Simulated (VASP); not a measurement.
# TlSnF3 (Pm-3m) in VASP: a series of runs

Runs on TlSnF3. Level: PBE. Tasks: single point.

All numbers are computed with VASP 6.6.1; they aren't measurements. Logs are shortened: lines on timing, memory, paths and dates and some standing lists are left out, and cuts for length are marked.

## Step 1: The cell of the first run

Symmetry: Pm-3m, No. 221, cubic system. Conventional cell: a = 4.686 Å, b = 4.686 Å, c = 4.686 Å, α = 90.00°, β = 90.00°, γ = 90.00°. Within 4.4 Å of Tl (site symmetry m-3m) lie 12 F at 3.31 Å and 8 Sn at 4.06 Å. Within 3.1 Å of Sn (site symmetry m-3m) lie 6 F at 2.34 Å. Within 3.1 Å of F (site symmetry 4/mmm) lie 2 Sn at 2.34 Å.

## Step 2: Single point, PBE (20.58 Å³/atom)

INCAR

```
PREC = Accurate
ENCUT = 600
EDIFF = 1E-6
ISMEAR = 0
SIGMA = 0.01
LREAL = F
LASPH = T
NELM = 120
ALGO = Normal
ISIF = 2
LWAVE = F
LCHARG = F
GGA = PE
NBANDS = 32
GGA_COMPAT = F
```

KPOINTS

```
regular mesh
0
Gamma
  4 4 4
```

POSCAR

```
TlSnF3
1.0
    4.6857683793      0.0000000000      0.0000000000
    0.0000000000      4.6857683793      0.0000000000
    0.0000000000      0.0000000000      4.6857683793
Tl Sn F
1 1 3
Direct
    0.0000000000      0.0000000000      0.0000000000
    0.5000000000      0.5000000000      0.5000000000
    0.5000000000      0.5000000000      0.0000000000
    0.5000000000      0.0000000000      0.5000000000
    0.0000000000      0.5000000000      0.5000000000
```

Potentials or basis: VASP PAW PBE potentials, release 64 (Tl_d, Sn_d, F).

Started as:

```
$ cat potpaw_PBE.64/Tl_d/POTCAR potpaw_PBE.64/Sn_d/POTCAR potpaw_PBE.64/F/POTCAR > POTCAR
$ mpirun -np 1 vasp_std > vasp.out
```

OUTCAR:

```text
PREC = Accurate
   ENCUT = 600
   EDIFF = 1E-6
   ISMEAR = 0
   LREAL = F
   LASPH = T
   NELM = 120
   ISIF = 2
   GGA = PE

 ion  position               nearest neighbor table
   1  0.000  0.000  0.000-
   2  0.500  0.500  0.500-   3 2.34   4 2.34   5 2.34   3 2.34   4 2.34   5 2.34
   3  0.500  0.500  0.000-   2 2.34   2 2.34
   4  0.500  0.000  0.500-   2 2.34   2 2.34
   5  0.000  0.500  0.500-   2 2.34   2 2.34

  LATTYP: Found a simple cubic cell.
 ALAT       =     4.6857683793

  Lattice vectors:

 A1 = (   4.6857683793,   0.0000000000,   0.0000000000)
 A2 = (   0.0000000000,   4.6857683793,   0.0000000000)
 A3 = (   0.0000000000,   0.0000000000,   4.6857683793)

Analysis of symmetry for initial positions (statically):
=====================================================================
 Subroutine PRICEL returns:
 Original cell was already a primitive cell.

 Routine SETGRP: Setting up the symmetry group for a
 simple cubic supercell.

 Subroutine GETGRP returns: Found 48 space group operations
 (whereof 48 operations were pure point group operations)
 out of a pool of 48 trial point group operations.

The static configuration has the point symmetry O_h .

Analysis of symmetry for dynamics (positions and initial velocities):
=====================================================================
 Subroutine PRICEL returns:
 Original cell was already a primitive cell.

 Routine SETGRP: Setting up the symmetry group for a
 simple cubic supercell.

 Subroutine GETGRP returns: Found 48 space group operations
 (whereof 48 operations were pure point group operations)
 out of a pool of 48 trial point group operations.

The dynamic configuration has the point symmetry O_h .

 Subroutine INISYM returns: Found 48 space group operations
 (whereof 48 operations are pure point group operations),
 and found     1 'primitive' translations

----------------------------------------------------------------------------------------

                                     Primitive cell

  volume of cell :     102.8827

  direct lattice vectors                    reciprocal lattice vectors
     4.685768379  0.000000000  0.000000000     0.213412170  0.000000000  0.000000000
     0.000000000  4.685768379  0.000000000     0.000000000  0.213412170  0.000000000
     0.000000000  0.000000000  4.685768379     0.000000000  0.000000000  0.213412170

  length of vectors
     4.685768379  4.685768379  4.685768379     0.213412170  0.213412170  0.213412170

  position of ions in fractional coordinates (direct lattice)
     0.000000000  0.000000000  0.000000000
     0.500000000  0.500000000  0.500000000
     0.500000000  0.500000000  0.000000000
     0.500000000  0.000000000  0.500000000
     0.000000000  0.500000000  0.500000000

  ion indices of the primitive-cell ions
   primitive index   ion index
                 1           1
                 2           2
                 3           3
                 4           4
                 5           5

----------------------------------------------------------------------------------------

 KPOINTS: regular mesh

Automatic generation of k-mesh.
 Grid dimensions read from file:
 generate k-points for:    4    4    4

 Generating k-lattice:

  Cartesian coordinates                     Fractional coordinates (reciprocal lattice)
     0.053353043  0.000000000  0.000000000     0.250000000  0.000000000  0.000000000
     0.000000000  0.053353043  0.000000000     0.000000000  0.250000000  0.000000000
     0.000000000  0.000000000  0.053353043     0.000000000  0.000000000  0.250000000

  Length of vectors
     0.053353043  0.053353043  0.053353043

  Shift w.r.t. Gamma in fractional coordinates (k-lattice)
     0.000000000  0.000000000  0.000000000

 Subroutine IBZKPT returns following result:
 ===========================================

 Found     10 irreducible k-points:

 Following reciprocal coordinates:
            Coordinates               Weight
  0.000000  0.000000  0.000000      1.000000
  0.250000  0.000000  0.000000      6.000000
  0.500000  0.000000  0.000000      3.000000
  0.250000  0.250000  0.000000     12.000000
  0.500000  0.250000  0.000000     12.000000
  0.500000  0.500000  0.000000      3.000000
  0.250000  0.250000  0.250000      8.000000
  0.500000  0.250000  0.250000     12.000000
  0.500000  0.500000  0.250000      6.000000
  0.500000  0.500000  0.500000      1.000000
   k-points           NKPTS =     10   k-points in BZ     NKDIM =     10   number of bands    NBANDS=     32
   number of dos      NEDOS =    301   number of ions     NIONS =      5
   total plane-waves  NPLWV =  64000
   dimension x,y,z NGX =    40 NGY =   40 NGZ =   40
   dimension x,y,z NGXF=    80 NGYF=   80 NGZF=   80
   ions per type =               1   1   3
   NGX,Y,Z   is equivalent  to a cutoff of  14.19, 14.19, 14.19 a.u.
   NGXF,Y,Z  is equivalent  to a cutoff of  28.38, 28.38, 28.38 a.u.
 SYSTEM =  unknown system
   PREC   = accura    normal or accurate (medium, high low for compatibility)
   ISTART =      0    job   : 0-new  1-cont  2-samecut
   ICHARG =      2    charge: 1-file 2-atom 10-const
   ISPIN  =      1    spin polarized calculation?
   LNONCOLLINEAR =      F non collinear calculations
   LSORBIT =      F    spin-orbit coupling
   LASPH  =      T    aspherical Exc in radial PAW
   ENCUT  =  600.0 eV  44.10 Ry    6.64 a.u.   9.36  9.36  9.36*2*pi/ulx,y,z
   NELM   =    120;   NELMIN=  2; NELMDL= -5     # of ELM steps
   EDIFF  = 0.1E-05   stopping-criterion for ELM
   LREAL  =      F    real-space projection
   EDIFFG = 0.1E-04   stopping-criterion for IOM
   NSW    =      0    number of steps for IOM
   IBRION =     -1    ionic relax: 0-MD 1-quasi-New 2-CG
   NFREE  =      0    steps in history (QN), initial steepest desc. (CG)
   ISIF   =      2    stress and relaxation
   ISYM   =      2    0-nonsym 1-usesym 2-fastsym
   POTIM  = 0.5000    time-step for ionic-motion
   TEBEG  =    0.0;   TEEND  =   0.0 temperature during run
   PSTRESS=    0.0 pullay stress
   NELECT =      48.0000    total number of electrons
   NUPDOWN=      -1.0000    fix difference up-down
   EMIN   =  10.00;   EMAX   =-10.00  energy-range for DOS
   EFERMI =   0.00;   METHOD = LEGACY
   ISMEAR =     0;   SIGMA  =   0.01  broadening in eV -4-tet -1-fermi 0-gaus
   EFERMI_NEDOS =   21; number of points for ismear=-14 and -15
   IALGO  =     38    algorithm
   IMIX   =      4    mixing-type and parameters
     AMIX     =   0.40;   BMIX     =  1.00
     AMIX_MAG =   1.60;   BMIX_MAG =  1.00
  volume/ion in A,a.u.               =      20.58       138.86
  Fermi-wavevector in a.u.,A,eV,Ry     =   1.269719  2.399422 21.935141  1.612187
  Thomas-Fermi vector in A             =   2.402746
   LORBIT       =      0    0 simple, 1 ext, 2 COOP (PROOUT), +10 PAW based schemes
   GGA     = PE    functional components
   LHFCALC =     F    Hartree Fock is set to
   AEXX    =    0.0000 exact exchange contribution
   IVDW    =     0    specifies the selected vdW correction
   LEPSILON=     F    determine dielectric tensor
   LRPA    =     F    only Hartree local field effects (RPA)
 non-spin polarized calculation
 Gauss-broadening in eV      SIGMA  =   0.01
  energy-cutoff  :      600.00
  volume of cell :      102.88
 maximum number of plane-waves:      3468
 NGX is ok and might be reduce to    40
   NGX = 19   NGY = 19   NGZ = 19

 number of electron      48.0000042 magnetization

 Free energy of the ion-electron system (eV)
  ---------------------------------------------------
  ext. energy  EPLUGINS =         0.00000000
  ---------------------------------------------------
  free energy    TOTEN  =       -21.54093005 eV

  energy without entropy =      -21.54093005  energy(sigma->0) =      -21.54093005

 E-fermi :   4.5431     XC(G=0):  -8.8693

 val. band max:        4.4182688148   @ k =   0.5000   0.5000   0.5000
 cond. band min:       4.9871369350   @ k =   0.5000   0.5000   0.0000
 fundamental gap:      0.5688681202
 Fermi energy:         4.5430900542

 k-point     1 :       0.0000    0.0000    0.0000
  band No.  band energies     occupation
      1     -19.7556      2.00000
      2     -19.7429      2.00000
      3     -19.7429      2.00000
      4     -17.5423      2.00000
      5     -17.5423      2.00000
      6     -17.5423      2.00000
[... 24 lines left out ...]
     31      10.9215      0.00000
     32      10.9215      0.00000

 k-point     2 :       0.2500    0.0000    0.0000
  band No.  band energies     occupation
      1     -19.7496      2.00000
      2     -19.7421      2.00000
      3     -19.6550      2.00000
      4     -17.5438      2.00000
      5     -17.5438      2.00000
      6     -17.5423      2.00000
[... 24 lines left out ...]
     31      11.3328      0.00000
     32      12.3702      0.00000

 k-point     3 :       0.5000    0.0000    0.0000
  band No.  band energies     occupation
      1     -19.7478      2.00000
      2     -19.7414      2.00000
      3     -19.5520      2.00000
      4     -17.5452      2.00000
      5     -17.5452      2.00000
      6     -17.5422      2.00000
[... 24 lines left out ...]
     31      11.8768      0.00000
     32      14.0620      0.00000

 k-point     4 :       0.2500    0.2500    0.0000
  band No.  band energies     occupation
      1     -19.7450      2.00000
      2     -19.6539      2.00000
      3     -19.6535      2.00000
      4     -17.5453      2.00000
      5     -17.5438      2.00000
      6     -17.5437      2.00000
[... 24 lines left out ...]
     31      12.1563      0.00000
     32      13.3479      0.00000

 k-point     5 :       0.5000    0.2500    0.0000
  band No.  band energies     occupation
      1     -19.7440      2.00000
      2     -19.6525      2.00000
      3     -19.5506      2.00000
      4     -17.5468      2.00000
      5     -17.5452      2.00000
      6     -17.5437      2.00000
[... 24 lines left out ...]
     31      12.6331      0.00000
     32      13.5964      0.00000

 k-point     6 :       0.5000    0.5000    0.0000
  band No.  band energies     occupation
      1     -19.7435      2.00000
      2     -19.5493      2.00000
      3     -19.5493      2.00000
      4     -17.5763      2.00000
      5     -17.5484      2.00000
      6     -17.5452      2.00000
[... 24 lines left out ...]
     31      12.5812      0.00000
     32      13.2300      0.00000

 k-point     7 :       0.2500    0.2500    0.2500
  band No.  band energies     occupation
      1     -19.6528      2.00000
      2     -19.6528      2.00000
      3     -19.6528      2.00000
      4     -17.5453      2.00000
      5     -17.5452      2.00000
      6     -17.5452      2.00000
[... 24 lines left out ...]
     31      13.6064      0.00000
     32      13.6399      0.00000

 k-point     8 :       0.5000    0.2500    0.2500
  band No.  band energies     occupation
      1     -19.6521      2.00000
      2     -19.6517      2.00000
      3     -19.5496      2.00000
      4     -17.5468      2.00000
      5     -17.5467      2.00000
      6     -17.5452      2.00000
[... 24 lines left out ...]
     31      13.4334      0.00000
     32      13.6193      0.00000

 k-point     9 :       0.5000    0.5000    0.2500
  band No.  band energies     occupation
      1     -19.6514      2.00000
      2     -19.5486      2.00000
      3     -19.5486      2.00000
      4     -17.5762      2.00000
      5     -17.5483      2.00000
      6     -17.5467      2.00000
[... 24 lines left out ...]
     31      14.3124      0.00000
     32      14.3495      0.00000

 k-point    10 :       0.5000    0.5000    0.5000
  band No.  band energies     occupation
      1     -19.5480      2.00000
      2     -19.5480      2.00000
      3     -19.5480      2.00000
      4     -17.5762      2.00000
      5     -17.5762      2.00000
      6     -17.5482      2.00000
[... 24 lines left out ...]
     31      15.3793      0.00000
     32      15.3793      0.00000

------------------------ aborting loop because EDIFF is reached ----------------------------------------

  FORCE on cell =-STRESS in cart. coord.  units (eV):
  Direction    XX          YY          ZZ          XY          YZ          ZX
  --------------------------------------------------------------------------------------
  -------------------------------------------------------------------------------------
  Total        0.8343440      0.8343440      0.8343440     -0.0000000     -0.0000000      0.0000000
  in kB       12.9931156     12.9931156     12.9931156     -0.0000000     -0.0000000      0.0000000
  external PRESSURE =      12.9931156 kB  Pullay stress =       0.0000000 kB

 VOLUME and BASIS-vectors are now :
 -----------------------------------------------------------------------------
  energy-cutoff  :      600.00
  volume of cell :      102.88
      direct lattice vectors                 reciprocal lattice vectors
     4.685768379  0.000000000  0.000000000     0.213412170  0.000000000  0.000000000
     0.000000000  4.685768379  0.000000000     0.000000000  0.213412170  0.000000000
     0.000000000  0.000000000  4.685768379     0.000000000  0.000000000  0.213412170

 POSITION                                       TOTAL-FORCE (eV/Angst)
 -----------------------------------------------------------------------------------
      0.00000      0.00000      0.00000         0.000000      0.000000      0.000000
      2.34288      2.34288      2.34288         0.000000      0.000000      0.000000
      2.34288      2.34288      0.00000         0.000000      0.000000      0.000000
      2.34288      0.00000      2.34288         0.000000      0.000000      0.000000
      0.00000      2.34288      2.34288         0.000000      0.000000      0.000000
 -----------------------------------------------------------------------------------
    total drift:                               -0.000000      0.000000     -0.000000

  FREE ENERGIE OF THE ION-ELECTRON SYSTEM (eV)
  ---------------------------------------------------
  free  energy   TOTEN  =       -21.5409300548 eV

  energy  without entropy=      -21.5409300548  energy(sigma->0) =      -21.54093005
```

Run time: 38 s. Hardware: 1 thread of Intel Xeon 8481C, shared host; peak memory 0.26 GiB.

What came out:

| Property | Result |
| --- | --- |
| Free energy | -21.5409 eV |
| Pressure | 1.3 GPa |
| Band gap on the k mesh | 0.57 eV (least direct gap 1.74 eV) |

Caveat: spin-orbit coupling is left out, which moves the levels of the heavy elements.

## Step 3: Single point, PBE (22.49 Å³/atom)

This run uses another cell than the first one, of 22.49 Å³/atom.

INCAR

```
ALGO = Normal
EDIFF = 1E-6
ENCUT = 600
GGA = PE
GGA_COMPAT = F
ISIF = 2
ISMEAR = 0
LASPH = T
LCHARG = F
LREAL = F
LWAVE = F
NBANDS = 32
NELM = 120
PREC = Accurate
SIGMA = 0.01
```

KPOINTS

```
k-points
0
Gamma
  4 4 4
```

POSCAR: that of step 2 with these lines changed.

```diff
@@ -2,5 +2,5 @@
 1.0
-    4.6857683793      0.0000000000      0.0000000000
-    0.0000000000      4.6857683793      0.0000000000
-    0.0000000000      0.0000000000      4.6857683793
+    4.8264246197      0.0000000000      0.0000000000
+    0.0000000000      4.8264246197      0.0000000000
+    0.0000000000      0.0000000000      4.8264246197
 Tl Sn F
```

Potentials or basis: VASP PAW PBE potentials, release 64 (Tl_d, Sn_d, F).

Started as:

```
$ cat potpaw_PBE.64/Tl_d/POTCAR potpaw_PBE.64/Sn_d/POTCAR potpaw_PBE.64/F/POTCAR > POTCAR
$ mpirun -np 1 vasp_std > vasp.out
```

Wall time 25 s (1 thread of Intel Xeon 8481C, shared host); peak memory 0.26 GiB.

The run converged. Its results:

* Free energy: -21.5190 eV
* Pressure: -2.2 GPa
* Band gap on the k mesh: 1.07 eV (least direct gap 2.10 eV)

Levels at points of the mesh, in eV from the valence-band top:
| k point | band 21 | band 22 | band 23 | band 24 | band 25 | band 26 | band 27 | band 28 |
| --- | --- | --- | --- | --- | --- | --- | --- | --- |
| (0.00, 0.00, 0.00) | -4.38 | -4.29 | -4.29 | -4.29 | 3.13 | 3.13 | 3.13 | 6.10 |
| (0.50, 0.00, 0.00) | -4.29 | -4.29 | -3.88 | -2.35 | 1.54 | 3.17 | 3.17 | 3.20 |
| (0.50, 0.50, 0.00) | -4.38 | -4.02 | -4.00 | -1.05 | 1.07 | 1.07 | 3.11 | 4.33 |
| (0.50, 0.50, 0.50) | -4.02 | -4.02 | -4.02 | 0.00 | 2.28 | 2.28 | 2.28 | 2.39 |

Caveat: spin-orbit coupling is left out, which moves the levels of the heavy elements.

## Step 4: Single point, PBE (21.85 Å³/atom)

This run uses another cell than the first one, of 21.85 Å³/atom.

INCAR

```
SYSTEM = TlSnF3
PREC = Accurate ; ENCUT = 600
EDIFF = 1E-6 ; ISMEAR = 0
SIGMA = 0.01 ; LREAL = .False.
LASPH = .True. ; NELM = 120
ALGO = Normal ; ISIF = 2
LWAVE = .False. ; LCHARG = .False.
GGA = PE ; NBANDS = 32
GGA_COMPAT = .False.
```

KPOINTS

```
regular mesh
0
Gamma
  4 4 4
  0 0 0
```

POSCAR: that of step 3 with these lines changed.

```diff
@@ -2,5 +2,5 @@
 1.0
-    4.8264246197      0.0000000000      0.0000000000
-    0.0000000000      4.8264246197      0.0000000000
-    0.0000000000      0.0000000000      4.8264246197
+    4.7804558778      0.0000000000      0.0000000000
+    0.0000000000      4.7804558778      0.0000000000
+    0.0000000000      0.0000000000      4.7804558778
 Tl Sn F
```

Started as:

```
$ cat potpaw_PBE.64/Tl_d/POTCAR potpaw_PBE.64/Sn_d/POTCAR potpaw_PBE.64/F/POTCAR > POTCAR
$ mpirun -np 1 vasp_std > vasp.out
```

Wall time 37 s (1 thread of Intel Xeon (Emerald Rapids), shared host); peak memory 0.26 GiB.

Results (log left out):

```yaml
Free_energy: -21.5488 eV
Pressure: -1.2 GPa
Band_gap_on_the_k_mesh: 0.91 eV (least direct gap 1.99 eV)
```

Levels at points of the mesh, in eV from the valence-band top:
```
           k point  band 20  band 21  band 22  band 23  band 24  band 25  band 26  band 27  band 28  band 29
(0.00, 0.00, 0.00)    -4.66    -4.66    -4.57    -4.57    -4.57     3.03     3.03     3.03     6.14     6.14
(0.50, 0.00, 0.00)    -4.61    -4.57    -4.57    -4.09    -2.45     1.38     3.06     3.06     3.17     4.92
(0.50, 0.50, 0.00)    -4.66    -4.66    -4.28    -4.20    -1.10     0.91     0.91     2.99     4.29     4.29
(0.50, 0.50, 0.50)    -4.93    -4.29    -4.29    -4.29     0.00     2.19     2.19     2.19     2.25     2.25
```

Caveat: spin-orbit coupling is left out, which moves the levels of the heavy elements. A k mesh can miss the band edges.

## Step 5: Overview

| cell | gap on the mesh (eV) | pressure (GPa) |
| --- | --- | --- |
| a = 4.686 Å, 5 atoms | 0.57 | 1.3 |
| a = 4.826 Å, 5 atoms | 1.07 | -2.2 |
| a = 4.780 Å, 5 atoms | 0.91 | -1.2 |

Alike in all rows: task single point; level PBE; potentials or basis VASP PAW PBE potentials, release 64 (Tl_d, Sn_d, F); no spin polarisation; k mesh 4 × 4 × 4; cutoff (eV) 600; smearing gaussian 0.01 eV.

Caveats: spin-orbit coupling is left out, which moves the levels of the heavy elements.

Absolute energies hang on the potentials; compare differences alone.
